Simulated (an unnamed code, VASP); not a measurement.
**PtSe2 in two plane-wave programs**

One calculation is typed for both programs; each brings its own data sets. How far apart do they land? The cell is generated by rule, not measured, and may not be a known phase. The cell is taken from a series of runs on this material, whose earlier steps may have relaxed, scaled, displaced or heated it; both programs get it as it stands.

Program: the unnamed code. Level of theory: plane waves, with VASP 6.6.1 beside it; LDA. Results are calculated unless marked as measured.

The structure was built from a prototype and need not be the compound's stable phase.

**1. The starting structure**

The structure is orthorhombic, space group Pmma (No. 51). Conventional cell: a = 7.968 Å, b = 3.963 Å, c = 7.968 Å, α = 90.00°, β = 90.00°, γ = 90.00°. Nearest to Pt lie 6 Se at 2.37 to 2.57 Å. Pt has 6 Se at 2.47 to 2.52 Å nearest. Se has 3 Pt at 2.37 to 2.47 Å nearest. Se has 3 Pt at 2.52 to 2.57 Å nearest. Nearest to Se lie 3 Pt at 2.48 to 2.51 Å. Farther neighbours and most contacts between anions are not listed.

As a file:

```cif
data_structure
_symmetry_space_group_name_H-M 'Pmma'
_symmetry_Int_Tables_number 51
_cell_length_a 7.9677
_cell_length_b 3.9630
_cell_length_c 7.9677
_cell_angle_alpha 90.000
_cell_angle_beta 90.000
_cell_angle_gamma 90.000
_cell_volume 251.59
loop_
_atom_site_label
_atom_site_type_symbol
_atom_site_symmetry_multiplicity
_atom_site_Wyckoff_symbol
_atom_site_fract_x
_atom_site_fract_y
_atom_site_fract_z
_atom_site_occupancy
Pt1 Pt 2 e 0.25000 0.00000 0.23772 1
Pt2 Pt 2 f 0.25000 0.50000 0.75584 1
Se1 Se 2 e 0.25000 0.00000 0.94016 1
Se2 Se 2 e 0.75000 0.00000 0.44009 1
Se3 Se 4 j 0.94013 0.50000 0.72239 1
```

**2. VASP: single point, LDA, pair 1**

A single point takes one fixed geometry, so differences don't come from the geometry; what else differs is listed under the comparison.

Lines of VASP's logs that name or quote its potential files are left out.

INCAR reads:

```
SYSTEM = PtSe2
PREC = Accurate
ENCUT = 500
EDIFF = 1E-06
NELM = 120
ISMEAR = 1
SIGMA = 0.2
LREAL = .FALSE.
ALGO = Normal
GGA = PW92
NBANDS = 56
LASPH = .TRUE.
LORBIT = 11
LWAVE = .FALSE.
LCHARG = .FALSE.
ISIF = 2
GGA_COMPAT = .FALSE.
KPAR = 2
```

POSCAR reads:

```
PtSe2
1.0
    0.0000000000      0.0000000000     -3.9630057640
   -5.6340289577     -5.6340289577      0.0000000000
   -5.6340289577      5.6340289577      0.0000000000
Pt Se
4 8
Direct
    0.0000000000      0.4877244975      0.5000000000
    0.0000000000      0.0122755025      0.0000000000
    0.5000000000      0.0058396257      0.5000000000
    0.5000000000      0.4941603743      0.0000000000
    0.0000000000      0.1901626444      0.5000000000
    0.0000000000      0.6900945077      0.0000000000
    0.0000000000      0.8099054923      0.5000000000
    0.0000000000      0.3098373556      0.0000000000
    0.5000000000      0.9723885885      0.1901285760
    0.5000000000      0.5276114115      0.6901285760
    0.5000000000      0.9723885885      0.8098714240
    0.5000000000      0.5276114115      0.3098714240
```

KPOINTS reads:

```
Automatic mesh
0
Gamma
10 6 6
0 0 0
```

PAW data sets: Pt and Se (LDA family, release 64).

Started as:

```console
> mpirun -np 2 vasp_std
```

Numbers of over 12 decimals in the logs are rounded to 6 here.

Output:

```text
[banner, memory and clock lines left out]
running    2 mpi-ranks, on    1 nodes
 distrk:  each k-point on    1 cores,    2 groups
 distr:  one band on    1 cores,    1 groups

 POSCAR found type information on POSCAR PtSe
 POSCAR found :  2 types and      12 ions
|                                                                             |
|               ----> ADVICE to this user running VASP <----                  |
|                                                                             |
|     You enforced a specific xc type in the INCAR file but a different       |
|     [... a line on the potential file left out ...]
|     I HOPE YOU KNOW WHAT YOU ARE DOING!                                     |
|                                                                             |

 LDA part: xc-table for (Slater(with rela. corr.)+PW92), standard interpolation
 POSCAR, INCAR and KPOINTS ok, starting setup
 FFT: planning ... GRIDC
 FFT: planning ... GRID_SOFT
 FFT: planning ... GRID
 WAVECAR not read
 entering main loop
       N       E                     dE             d eps       ncg     rms          rms(c)
DAV:   1     0.505238334722E+03    0.50524E+03   -0.38992E+04 10760   0.136E+03
DAV:   2    -0.299885535681E+02   -0.53523E+03   -0.51590E+03 12600   0.262E+02
DAV:   3    -0.676446025890E+02   -0.37656E+02   -0.36457E+02 12816   0.662E+01
DAV:   4    -0.684176117344E+02   -0.77301E+00   -0.76912E+00 12384   0.102E+01
DAV:   5    -0.684341279275E+02   -0.16516E-01   -0.16507E-01 12784   0.137E+00    0.274E+01
DAV:   6    -0.659919850718E+02    0.24421E+01   -0.26716E+01 12104   0.280E+01    0.202E+01
DAV:   7    -0.646669333620E+02    0.13251E+01   -0.64393E+00 11584   0.146E+01    0.886E+00
DAV:   8    -0.646026765803E+02    0.64257E-01   -0.11515E+00 11576   0.331E+00    0.274E+00
DAV:   9    -0.645312245334E+02    0.71452E-01   -0.21974E-01 11896   0.204E+00    0.921E-01
DAV:  10    -0.645263372785E+02    0.48873E-02   -0.37214E-02 12040   0.885E-01    0.370E-01
DAV:  11    -0.645261716280E+02    0.16565E-03   -0.26466E-03 12072   0.258E-01    0.234E-01
DAV:  12    -0.645260224093E+02    0.14922E-03   -0.40389E-04 12008   0.108E-01    0.121E-01
DAV:  13    -0.645259628912E+02    0.59518E-04   -0.39515E-04 11952   0.831E-02    0.217E-02
DAV:  14    -0.645259627825E+02    0.10879E-06   -0.51477E-05 11952   0.291E-02    0.104E-02
DAV:  15    -0.645259622150E+02    0.56745E-06   -0.35372E-06  8920   0.819E-03
   1 F= -.64525962E+02 E0= -.64519905E+02  d E =-.181715E-01
```

OUTCAR, selected parts (step 2):

```text
ion  position               nearest neighbor table
   1  0.000  0.488  0.500-   5 2.37  10 2.51  12 2.51  10 2.51  12 2.51   7 2.57
   2  0.000  0.012  0.000-   8 2.37   9 2.51  11 2.51   9 2.51  11 2.51   6 2.57
   3  0.500  0.006  0.500-   5 2.47   5 2.47  11 2.48   9 2.48   7 2.52   7 2.52
   4  0.500  0.494  0.000-   8 2.47   8 2.47  12 2.48  10 2.48   6 2.52   6 2.52
   5  0.000  0.190  0.500-   1 2.37   3 2.47   3 2.47
   6  0.000  0.690  0.000-   4 2.52   4 2.52   2 2.57
   7  0.000  0.810  0.500-   3 2.52   3 2.52   1 2.57
   8  0.000  0.310  0.000-   2 2.37   4 2.47   4 2.47
   9  0.500  0.972  0.190-   3 2.48   2 2.51   2 2.51
  10  0.500  0.528  0.690-   4 2.48   1 2.51   1 2.51
  11  0.500  0.972  0.810-   3 2.48   2 2.51   2 2.51
  12  0.500  0.528  0.310-   4 2.48   1 2.51   1 2.51

  LATTYP: Found a simple tetragonal cell.
 ALAT       =     7.9677201628
 C/A-ratio  =     0.4973826494

 Subroutine GETGRP returns: Found  8 space group operations
 (whereof  4 operations were pure point group operations)

The static configuration has the point symmetry C_2v.
 The point group associated with its full space group is D_2h.

 Found     96 irreducible k-points:

   k-points           NKPTS =     96   k-points in BZ     NKDIM =     96   number of bands    NBANDS=     56

   dimension x,y,z NGX =    30 NGY =   60 NGZ =   60
   dimension x,y,z NGXF=    60 NGYF=  120 NGZF=  120

   ENCUT  =  500.0 eV  36.75 Ry    6.06 a.u.   7.23 14.53 14.53*2*pi/ulx,y,z

   NELECT =      88.0000    total number of electrons

 k-points in reciprocal lattice and weights: Automatic mesh
   0.00000000  0.00000000  0.00000000       0.003
   0.10000000  0.00000000  0.00000000       0.006
   0.20000000  0.00000000  0.00000000       0.006
   0.30000000  0.00000000  0.00000000       0.006
   0.40000000  0.00000000  0.00000000       0.006
   0.50000000  0.00000000  0.00000000       0.003
   0.00000000  0.16666667  0.00000000       0.006
   0.00000000  0.00000000  0.16666667       0.006
   0.10000000  0.16666667  0.00000000       0.011
[...]
0.40000000  0.50000000  0.50000000       0.006
   0.50000000  0.50000000  0.50000000       0.003

 average (electrostatic) potential at core
       1 -69.2141       2 -69.2141       3 -69.2613       4 -69.2613       5 -59.4133
       6 -59.2125       7 -59.2125       8 -59.4133       9 -59.3418      10 -59.3418
      11 -59.3418      12 -59.3418

 E-fermi :   5.5529

 k-point     1 :       0.0000    0.0000    0.0000
  band No.  band energies     occupation
    ...
     38       4.7201      2.00000
     39       4.7511      2.00000
     40       4.7771      2.00000
     41       4.9357      2.00011
     42       5.1954      2.02982
     43       5.7107      0.02572
     44       5.8872     -0.03964
     45       5.9582     -0.01466
     46       6.0269     -0.00406
     47       6.2731     -0.00000
    ...

 k-point     2 :       0.1000    0.0000    0.0000
  band No.  band energies     occupation
    ...
     38       4.3283      2.00000
     39       4.6887      2.00000
     40       4.7376      2.00000
     41       5.2160      2.03843
     42       5.6012      0.60404
     43       5.6226      0.44836
     44       5.7153      0.01403
     45       5.8255     -0.06607
     46       5.9870     -0.00888
     47       6.3036     -0.00000
    ...

 k-point     3 :       0.2000    0.0000    0.0000
  band No.  band energies     occupation
    ...
     39       4.5139      2.00000
     40       4.9982      2.00063
     41       5.2563      2.05680
     42       5.2640      2.06006
     43       5.2657      2.06075
     44       5.6622      0.21114
     45       5.8550     -0.05436
     46       6.1929     -0.00006
     47       6.4654     -0.00000
     48       7.0083     -0.00000
    ...

  Total        0.4910818      0.4910818     -1.8163510      2.3088939      0.0000000      0.0000000
  in kB        3.1273144      3.1273144    -11.5669142     14.7035331      0.0000000      0.0000000
  external PRESSURE =      -1.7707618 kB  Pullay stress =       0.0000000 kB

  energy-cutoff  :      500.00
  volume of cell :      251.59
      direct lattice vectors                 reciprocal lattice vectors
     0.000000000  0.000000000 -3.963005764     0.000000000  0.000000000 -0.252333723
    -5.634028958 -5.634028958  0.000000000    -0.088746438 -0.088746438  0.000000000
    -5.634028958  5.634028958  0.000000000    -0.088746438  0.088746438  0.000000000

 POSITION                                       TOTAL-FORCE (eV/Angst)
 -----------------------------------------------------------------------------------
     -5.56487      0.06916      0.00000         0.025259      0.025259      0.000000
     -0.06916     -0.06916      0.00000        -0.025259     -0.025259      0.000000
     -2.84992      2.78411     -1.98150        -0.117289     -0.117289      0.000000
     -2.78411     -2.78411     -1.98150         0.117289      0.117289      0.000000
     -3.88840      1.74563      0.00000         0.048464      0.048464      0.000000
     -3.88801     -3.88801      0.00000        -0.010367     -0.010367      0.000000
     -7.38005     -1.74602      0.00000         0.010367      0.010367      0.000000
     -1.74563     -1.74563      0.00000        -0.048464     -0.048464      0.000000
     -6.54966     -4.40728     -1.98150         0.391327      0.177242      0.000000
     -6.86078      0.91563     -1.98150        -0.177242     -0.391327      0.000000
    -10.04130     -0.91563     -1.98150         0.177242      0.391327      0.000000
     -4.71840     -1.22675     -1.98150        -0.391327     -0.177242      0.000000
 -----------------------------------------------------------------------------------
    total drift:                               -0.000000     -0.000000     -0.000000

  FREE ENERGIE OF THE ION-ELECTRON SYSTEM (eV)
  ---------------------------------------------------
  free  energy   TOTEN  =       -64.5259622150 eV

  energy  without entropy=      -64.5077907265  energy(sigma->0) =      -64.51990505

 total charge
# of ion       s       p       d       tot
------------------------------------------
    1        0.667   0.659   8.094   9.420
    2        0.667   0.659   8.094   9.420
    3        0.667   0.665   8.095   9.427
    4        0.667   0.665   8.095   9.427
    5        1.478   2.253   0.085   3.816
    6        1.498   2.210   0.063   3.771
    7        1.498   2.210   0.063   3.771
    8        1.478   2.253   0.085   3.816
    9        1.497   2.206   0.069   3.773
   10        1.497   2.206   0.069   3.773
   11        1.497   2.206   0.069   3.773
   12        1.497   2.206   0.069   3.773
--------------------------------------------------
tot         14.608  20.399  32.953  67.960

[... 3 further parts left out ...]
```

The run ends at a pressure of -0.18 GPa, with forces up to 0.43 eV/Å.

**3. The unnamed code: single point, LDA, pair 1**

The unnamed code runs on its default PAW (the set named soft_2) files.

The same cell, functional (in two slightly different forms), mesh and smearing now go to the unnamed code, which takes its cutoff from its data sets.

input.yaml reads:

```yaml
crystal:
  lattice:
    - [0.0, 0.0, -3.963005764]
    - [-5.6340289577, -5.6340289577, 0.0]
    - [-5.6340289577, 5.6340289577, 0.0]
  atoms:
    - { symbol: Pt, position: [0.0, 0.4877244975, 0.5] }
    - { symbol: Pt, position: [0.0, 1.0122755025, 1.0] }
    - { symbol: Pt, position: [0.5, 0.0058396257, 0.5] }
    - { symbol: Pt, position: [0.5, 0.4941603743, 0.0] }
    - { symbol: Se, position: [0.0, 0.1901626444, 0.5] }
    - { symbol: Se, position: [0.0, 0.6900945077, 0.0] }
    - { symbol: Se, position: [0.0, 0.8099054923, 0.5] }
    - { symbol: Se, position: [0.0, 0.3098373556, 0.0] }
    - { symbol: Se, position: [0.5, -0.0276114115, 0.190128576] }
    - { symbol: Se, position: [0.5, 0.5276114115, 0.690128576] }
    - { symbol: Se, position: [0.5, -0.0276114115, 0.809871424] }
    - { symbol: Se, position: [0.5, 0.5276114115, 0.309871424] }
kpoints:
  mp_grid: { grid: [10, 6, 6] }
hamiltonian:
  xc: lda
scf:
  occupations: { method: methfessel_paxton, width: 0.2 }
output:
  forces: true
  stress: true
  eigenvalues: true
```

Started as:

```console
> dft run input.yaml --threads 8 --pin off --max-ram 14336MiB --backend cpu --events-out ev --progress --plain --runs-dir out
```

Output:

```text
Engine: dft, aarch64-unknown-linux-gnu
Pseudopotentials: kind: paw
Pseudopotential: Pt, paw, valence charge 18, recommended cutoff 420 eV (normal), Pt.paw
Pseudopotential: Se, paw, valence charge 16, recommended cutoff 420 eV (normal), Se.paw
Functional definition: SPW92
  exchange = slater_x
  correlation = pw_c
Crystal: 12 atoms, lattice volume = 251.590 Å³
Basis set: ecut = 420 eV, 4917 PW (Γ)
Bands: 120, of which v1, the nominal top of the filled ones, is band 100 counted from 1 (99 counted from 0)
Symmetry: 8 space group operations
Space group: Pmma (ITA 51), of the structure as read, at distance tolerance 6.3e-5 Å
k-points: 96 of 360
Non-local potential: Pt, projectors of the file, l = 0: 3, l = 1: 2, l = 2: 2, l = 3: 1
Non-local potential: Se, projectors of the file, l = 0: 2, l = 1: 2, l = 2: 3, l = 3: 1
PAW form: soft (Blöchl's): semilocal exchange-correlation on the pseudo side does not see the compensation charge
PAW frozen core: Pt, regenerated for the run's functional, and the local potential with it (the file was generated under x = pbe(κ = 0.804, μ = 0.219515), c = pbe(β = 0.066725))
PAW frozen core: Se, regenerated for the run's functional, and the local potential with it (the file was generated under x = pbe(κ = 0.804, μ = 0.219515), c = pbe(β = 0.066725))
PAW one-centre angular grid: Pt, 590 points (default); XC on 64 Gauss nodes
PAW one-centre angular grid: Se, 590 points (default); XC on 64 Gauss nodes
Initial density: superposition of atomic densities (neutral atoms: chi_scale 0, normalization atom), corrected by the library's trained network
Initial wavefunctions: pseudopotential atomic-orbital guess
Functional: x = slater, c = lda
SCF iter   1: F=—  HF=-92047.283589 eV  |F-HF|=—  |Δ(HF+E_count)|=         —  Δρ=6.77e-3  dr2=5.42e-2  ethr=1.77e-3  ⟨swp⟩=5.2  Hψ=38804  notcnv=0  defer=42
preconditioner: auto → LDOS  [metal: Δε(μ)=0.004 eV  Ē_g=9.995 eV  σ=0.200 eV  W_gap=0.02  n_scr=78 (ndim 8)  ℏωp=22.0 eV  f_vac=0.051  D(μ)=11.55/eV (n_scr^D=102)  β→1.0]
SCF iter   2: F=—  HF=-92047.275401 eV  |F-HF|=—  |Δ(HF+E_count)|=   8.19e-3  S|Δr|=    0.00e0  Δρ=2.27e-3  dr2=1.43e-2  ethr=2.71e-5  ⟨swp⟩=2.0  Hψ=22505  notcnv=0  defer=45
SCF iter   3: F=—  HF=-92047.270440 eV  |F-HF|=—  |Δ(HF+E_count)|=   4.96e-3  S|Δr|=    0.00e0  Δρ=7.45e-4  dr2=2.31e-3  ethr=7.13e-6  ⟨swp⟩=2.0  Hψ=18543  notcnv=0  defer=45
SCF iter   4: F=—  HF=-92047.269876 eV  |F-HF|=—  |Δ(HF+E_count)|=   5.63e-4  S|Δr|=    0.00e0  Δρ=3.35e-4  dr2=3.83e-4  ethr=1.15e-6  ⟨swp⟩=2.0  Hψ=14630  notcnv=0  defer=45
SCF iter   5: F=—  HF=-92047.269809 eV  |F-HF|=—  |Δ(HF+E_count)|=   6.75e-5  S|Δr|=    0.00e0  Δρ=1.56e-4  dr2=1.10e-4  ethr=1.91e-7  ⟨swp⟩=2.1  Hψ=14140  notcnv=0  defer=45
SCF iter   6: F=—  HF=-92047.269791 eV  |F-HF|=—  |Δ(HF+E_count)|=   1.79e-5  S|Δr|=    0.00e0  Δρ=4.73e-5  dr2=1.15e-5  ethr=5.52e-8  ⟨swp⟩=2.0  Hψ=13854  notcnv=0  defer=45
SCF iter   7: F=—  HF=-92047.270174 eV  |F-HF|=—  |Δ(HF+E_count)|=   3.83e-4  S|Δr|=    0.00e0  Δρ=2.08e-5  dr2=3.12e-6  ethr=5.76e-9  ⟨swp⟩=2.0  Hψ=14283  notcnv=0  defer=45
SCF iter   8: F=—  HF=-92047.270173 eV  |F-HF|=—  |Δ(HF+E_count)|=   4.41e-7  S|Δr|=    0.00e0  Δρ=5.85e-6  dr2=1.33e-7  ethr=1.56e-9  ⟨swp⟩=2.0  Hψ=13811  notcnv=0  defer=45
SCF iter   9: F=-92047.270173 eV  HF=-92047.270173 eV  |F-HF|=1.98e-8  |Δ(HF+E_count)|=   1.88e-8  S|Δr|=    0.00e0  Δρ=1.84e-6  dr2=2.38e-8  ethr=5.00e-11  ⟨swp⟩=9.0  Hψ=46660  notcnv=0
SCF 1 converged in 9 iterations: F = -92047.270173 eV  dr2 = 2.38e-8
  greatest PAW one-centre occupation: 1.000 electrons in one spin orbital (limit 2), on the Se atom at site 7 (counted from 0), in its partial waves of l = 2
SCF converged after 9 iterations
Stability not checked: this state was not tested for a lower state beside it, because cold or Methfessel-Paxton smearing, or corrected tetrahedra, fill the levels in a way that the test cannot read (fill_not_monotonic; see scf.lower_state_search)
Free energy (F): -92047.270173 eV
Harris-Foulkes:  -92047.270173 eV  (|F-HF|=1.98e-8)
Internal energy: -92047.251640 eV  (E = F + TS)
E sigma→0 (E₀):  -92047.265540 eV
Entropy (-TS):   -0.018534 eV (-1.544 meV/atom)
Fermi energy:    11.811204 eV
--- Per-component energies (eV) ---
  E_band       = -4050.715245
  E_kinetic    = 3506.920604
  E_local      = -27624.011621  (includes V_loc(G=0)·N_el)
  E_nonlocal   = -3875.709944
  E_hartree    = 12713.966934
  E_xc         = -1870.590408
  E_vxc        = -1999.303306  (∫ρ·V_xc dr)
  E_paw        = -51334.069853  (= ΣΔE_a)
  E_vpaw       = 513.456735  (= ΣTr[D̂ρ^β])
  E_aug_tail   = -0.004108  (compensation charges beyond the density's cutoff)
  E_ewald      = -23583.347619
  E_core_change = 19.594376  (= ΣΔE_core)
  E_smearing   = -0.018534  (= −TS)
  E_closure    = -0.000000  (closes the sum)
  Σ components = -92047.270173   (vs F -92047.270173, Δ=0.00e0)
--- Forces (eV/Å), atoms counted from 1 ---
  atom   1  Pt     0.03726600     0.03726600     0.00000000
  atom   2  Pt    -0.03726600    -0.03726600     0.00000000
  atom   3  Pt    -0.12054787    -0.12054787     0.00000000
  atom   4  Pt     0.12054787     0.12054787     0.00000000
  atom   5  Se     0.04664735     0.04664735     0.00000000
  atom   6  Se    -0.00226821    -0.00226821     0.00000000
  atom   7  Se     0.00226821     0.00226821     0.00000000
  atom   8  Se    -0.04664735    -0.04664735     0.00000000
  atom   9  Se     0.39624629     0.17562860     0.00000000
  atom  10  Se    -0.17562860    -0.39624629     0.00000000
  atom  11  Se     0.17562860     0.39624629     0.00000000
  atom  12  Se    -0.39624629    -0.17562860     0.00000000
  max |Σ_I F_I| component: 5.55e-17 eV/Å
--- Stress (GPa, compression-positive) ---
        0.079102       1.467276       0.000000
        1.467276       0.079102       0.000000
        0.000000       0.000000      -1.478556
  P = ⅓ Tr σ = -0.4401 GPa (-4.401 kbar)
--- Band table (eV; the first three rows and the last of 96) ---
  k-point 0: bands = [... 96 lower, 11.1804, 11.4435, 11.9667, 12.1433, 12.2103, 12.2833, 12.5332, 13.8427, ... 16 higher]
  k-point 1: bands = [... 96 lower, 11.3716, 11.8587, 11.9737, 12.0773, 12.1453, 12.1547, 12.8174, 13.8044, ... 16 higher]
  k-point 2: bands = [... 96 lower, 11.4386, 11.7659, 12.0343, 12.0429, 12.0854, 12.1126, 13.5803, 13.7262, ... 16 higher]
  k-point 95: bands = [... 96 lower, 10.9169, 10.9169, 11.3346, 11.3346, 11.5939, 11.5939, 11.7684, 11.7684, ... 16 higher]
```

Run time: 37 s. Hardware: 8 threads of Arm Neoverse N1, shared host; peak memory 2.6 GiB.

The run ends at a pressure of -0.44 GPa, with forces up to 0.43 eV/Å.

**4. Comparison**

Known differences besides the potentials themselves: the data sets hold 200 valence electrons in the unnamed code (on its default PAW (the set named soft_2) files) and 88 in VASP; the cutoff is 420 eV in the unnamed code and 500 eV in VASP; VASP's log shows a relativistic correction to its local exchange, the unnamed code's none. Total energies have different zeros and are not compared.

Both answers:

| quantity | unnamed code | VASP | difference |
| --- | --- | --- | --- |
| pressure (GPa) | -0.44 | -0.18 | -0.26 |

Forces on 10 of the 12 atoms, those with the largest forces and the largest differences (eV/Å; atoms numbered as in POSCAR):

```
atom        unnamed x, y, z           VASP x, y, z
 Pt1    0.037, 0.037, 0.000    0.025, 0.025, 0.000
 Pt2  -0.037, -0.037, 0.000  -0.025, -0.025, 0.000
 Pt3  -0.121, -0.121, 0.000  -0.117, -0.117, 0.000
 Pt4    0.121, 0.121, 0.000    0.117, 0.117, 0.000
 Se7    0.002, 0.002, 0.000    0.010, 0.010, 0.000
 Se8  -0.047, -0.047, 0.000  -0.048, -0.048, 0.000
 Se9    0.396, 0.176, 0.000    0.391, 0.177, 0.000
Se10  -0.176, -0.396, 0.000  -0.177, -0.391, 0.000
Se11    0.176, 0.396, 0.000    0.177, 0.391, 0.000
Se12  -0.396, -0.176, 0.000  -0.391, -0.177, 0.000
```

The forces differ by 5.3 meV/Å r.m.s., which is 3.5 % of the r.m.s. force of 0.150 eV/Å (both taken over all components).

(Continued in part 2 of 2.)

[Lines on the potential files, build, host, timing and source positions are cut from VASP's logs without a mark.]

[Logs are printed without paths, hosts, clocks, repeated set-up lines and the standing remarks that a program may print on its own settings, such as how far it seeks lower states.]

[Hosts, paths, dates, database ids (printed as entryN), source tags and the programs' standing remarks are cut or masked in the printed files.]

[VASP runs that did not converge can be left out without a line of their own.]
